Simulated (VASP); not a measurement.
OSZICAR of a VASP run on SnS₂ (space group P-3m1):

File OSZICAR:
```
       N       E                     dE             d eps       ncg     rms          rms(c)
DAV:   1     0.597291852316E+02    0.59729E+02   -0.54555E+03   840   0.866E+02
DAV:   2    -0.867134371655E+01   -0.68401E+02   -0.63861E+02  1144   0.161E+02
DAV:   3    -0.135658729077E+02   -0.48945E+01   -0.48265E+01  1064   0.474E+01
DAV:   4    -0.136557583132E+02   -0.89885E-01   -0.89721E-01  1028   0.751E+00
DAV:   5    -0.136581446680E+02   -0.23864E-02   -0.23849E-02  1084   0.121E+00    0.733E+00
RMM:   6    -0.131751062937E+02    0.48304E+00   -0.64903E-01   840   0.418E+00    0.503E+00
RMM:   7    -0.131384456445E+02    0.36661E-01   -0.28213E-01   840   0.296E+00    0.214E+00
RMM:   8    -0.131317062748E+02    0.67394E-02   -0.39184E-02   840   0.137E+00    0.138E-01
RMM:   9    -0.131314192648E+02    0.28701E-03   -0.47605E-03   842   0.592E-01    0.861E-02
RMM:  10    -0.131314873858E+02   -0.68121E-04   -0.17118E-03   841   0.315E-01    0.600E-02
RMM:  11    -0.131314499990E+02    0.37387E-04   -0.35555E-04   887   0.154E-01    0.336E-02
RMM:  12    -0.131314575372E+02   -0.75382E-05   -0.61181E-05   784   0.626E-02
   1 F= -.13131458E+02 E0= -.13131458E+02  d E =-.131315E+02
       N       E                     dE             d eps       ncg     rms          rms(c)
DAV:   1    -0.131965735384E+02   -0.65124E-01   -0.55162E+00   848   0.144E+01    0.159E+00
RMM:   2    -0.132150087443E+02   -0.18435E-01   -0.22620E-01   840   0.379E+00    0.252E-01
RMM:   3    -0.132184290047E+02   -0.34203E-02   -0.36735E-02   840   0.166E+00    0.253E-01
RMM:   4    -0.132188101404E+02   -0.38114E-03   -0.71345E-03   864   0.734E-01    0.163E-01
RMM:   5    -0.132188600773E+02   -0.49937E-04   -0.16269E-03   851   0.350E-01    0.385E-02
RMM:   6    -0.132188739400E+02   -0.13863E-04   -0.47382E-04   913   0.171E-01    0.262E-02
RMM:   7    -0.132188800453E+02   -0.61053E-05   -0.80140E-05   737   0.626E-02
   2 F= -.13218880E+02 E0= -.13218880E+02  d E =-.874225E-01
       N       E                     dE             d eps       ncg     rms          rms(c)
DAV:   1    -0.132278378161E+02   -0.89639E-02   -0.64125E+00   848   0.156E+01    0.174E+00
RMM:   2    -0.132498740954E+02   -0.22036E-01   -0.27078E-01   840   0.412E+00    0.285E-01
RMM:   3    -0.132541402261E+02   -0.42661E-02   -0.45586E-02   843   0.182E+00    0.283E-01
RMM:   4    -0.132545126386E+02   -0.37241E-03   -0.81510E-03   859   0.794E-01    0.179E-01
RMM:   5    -0.132545742622E+02   -0.61624E-04   -0.21340E-03   849   0.393E-01    0.504E-02
RMM:   6    -0.132545743950E+02   -0.13278E-06   -0.52577E-04   912   0.191E-01    0.227E-02
RMM:   7    -0.132545776697E+02   -0.32748E-05   -0.11445E-04   787   0.770E-02    0.916E-03
RMM:   8    -0.132545798776E+02   -0.22079E-05   -0.18238E-05   599   0.272E-02
   3 F= -.13254580E+02 E0= -.13254580E+02  d E =-.123122E+00
       N       E                     dE             d eps       ncg     rms          rms(c)
DAV:   1    -0.132546097722E+02   -0.32103E-04   -0.20261E-02  1088   0.875E-01    0.813E-02
RMM:   2    -0.132546847065E+02   -0.74934E-04   -0.86549E-04   840   0.230E-01    0.155E-02
RMM:   3    -0.132546991512E+02   -0.14445E-04   -0.14051E-04   809   0.101E-01    0.154E-02
RMM:   4    -0.132547005373E+02   -0.13860E-05   -0.24913E-05   579   0.439E-02
   4 F= -.13254701E+02 E0= -.13254701E+02  d E =-.123243E+00
```

Problem. Which electronic solver shows in the log?

Solution. It is blocked Davidson (ALGO = Normal, or the opening steps of other solvers) and then RMM-DIIS (ALGO = Fast or VeryFast). The INCAR had ALGO = Fast.

Problem. Can the final energy be trusted as converged?

Solution. The run converged. It stopped with EDIFF = 1E-5, NELM = 100, NSW = 20 and EDIFFG = -0.03 after 4 ionic steps (PBE GGA, plane waves, VASP's PBE PAW potentials (set 64)). Without a dispersion term in the relaxation, distances and binding between the weakly bound layers, chains or molecules are unreliable, and so is what depends on them.

The structure comes from a computed database's SnS2 entry (P-3m1); how it stands against other phases isn't given here. This run relaxes the ions in a fixed cell. Symmetry was kept, so distortions that lower it aren't found.
